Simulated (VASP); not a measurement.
Method: PBE GGA, VASP's PBE PAW potentials (set 64) (plane waves; VASP).

A VASP calculation is set up with these files.

POSCAR:
```
Rh
1.0
  0.0000000000   1.8805890000   1.9432850000
  1.9066420000   0.0000000000   1.9432850000
  1.9066420000   1.8805890000   0.0000000000
Rh
1
Cartesian
  0.0000000000   0.0000000000   0.0000000000
```

KPOINTS:
```
Automatic mesh
0
gamma
15 15 15
0 0 0
```

### INCAR
```
ALGO  =  Normal
EDIFF  =  1E-6
ENCUT  =  400
GGA  =  PE
ISIF  =  2
ISMEAR  =  0
LASPH  =  .True.
LCHARG  =  .False.
LMAXMIX  =  4
LREAL  =  .False.
LWAVE  =  .False.
NELECT  =  15.5
NELM  =  100
PREC  =  Accurate
SIGMA  =  0.05
SYSTEM  =  Rh
```

POTCAR, in this order: Rh_pv (PBE.64 set). Program: vasp_std.

The run wrote:

OSZICAR:
```
       N       E                     dE             d eps       ncg     rms          rms(c)
DAV:   1     0.109206017775E+03    0.10921E+03   -0.80743E+03 12412   0.112E+03
DAV:   2     0.408815288761E-01   -0.10917E+03   -0.10447E+03 13140   0.341E+02
DAV:   3    -0.122982232779E+01   -0.12707E+01   -0.12677E+01 13972   0.416E+01
DAV:   4    -0.123718258504E+01   -0.73603E-02   -0.73593E-02 13664   0.325E+00
DAV:   5    -0.123729528532E+01   -0.11270E-03   -0.11270E-03 14436   0.364E-01    0.103E+01
DAV:   6    -0.128627348195E+01   -0.48978E-01   -0.85015E-02 12808   0.465E+00    0.552E+00
DAV:   7    -0.126223124457E+01    0.24042E-01   -0.91313E-02 13060   0.436E+00    0.992E-01
DAV:   8    -0.127534386994E+01   -0.13113E-01   -0.14335E-01 12668   0.578E+00    0.163E+00
DAV:   9    -0.125499252231E+01    0.20351E-01   -0.55581E-02 12600   0.357E+00    0.601E-02
DAV:  10    -0.125498987117E+01    0.26511E-05   -0.14403E-04 13828   0.154E-01    0.217E-02
DAV:  11    -0.125498535239E+01    0.45188E-05   -0.16087E-05 14072   0.574E-02    0.620E-03
DAV:  12    -0.125498463542E+01    0.71697E-06   -0.97080E-07  7408   0.140E-02
   1 F= -.12549846E+01 E0= -.12539141E+01  d E =-.214103E-02
```

**OUTCAR**
```
------------------------ aborting loop because EDIFF is reached ----------------------------------------
  FORCE on cell =-STRESS in cart. coord.  units (eV):
  Direction    XX          YY          ZZ          XY          YZ          ZX
  --------------------------------------------------------------------------------------
  Total        9.3257484      9.5238149      8.9735642      0.0000000      0.0000000      0.0000000
  in kB     1072.1726815   1094.9442031   1031.6823905      0.0000000      0.0000000      0.0000000
  external PRESSURE =    1066.2664250 kB  Pullay stress =       0.0000000 kB
  volume of cell :       13.94
      direct lattice vectors                 reciprocal lattice vectors
     0.000000000  1.880589000  1.943285000    -0.262241155  0.265874149  0.257296279
     1.906642000  0.000000000  1.943285000     0.262241155 -0.265874149  0.257296279
     1.906642000  1.880589000  0.000000000     0.262241155  0.265874149 -0.257296279
 POSITION                                       TOTAL-FORCE (eV/Angst)
 -----------------------------------------------------------------------------------
      0.00000      0.00000      0.00000         0.000000      0.000000      0.000000
 -----------------------------------------------------------------------------------
    total drift:                                0.000000      0.000000      0.000000
  FREE ENERGIE OF THE ION-ELECTRON SYSTEM (eV)
  ---------------------------------------------------
  free  energy   TOTEN  =        -1.2549846354 eV

  energy  without entropy=       -1.2528436081  energy(sigma->0) =       -1.25391412
```
(Selected blocks of OUTCAR.)

The cell is charged: it holds half an electron more than neutral Rh, with a uniform compensating background. Its energy and pressure are therefore not those of neutral Rh.

The crystal is fcc Rh with its lattice strained to face-centred orthorhombic. The cell was not relaxed at this level. The run is one of a series of settings (ISMEAR = 0, NELECT = 15.5, SIGMA = 0.05 against the base run), some of them coarse on purpose.
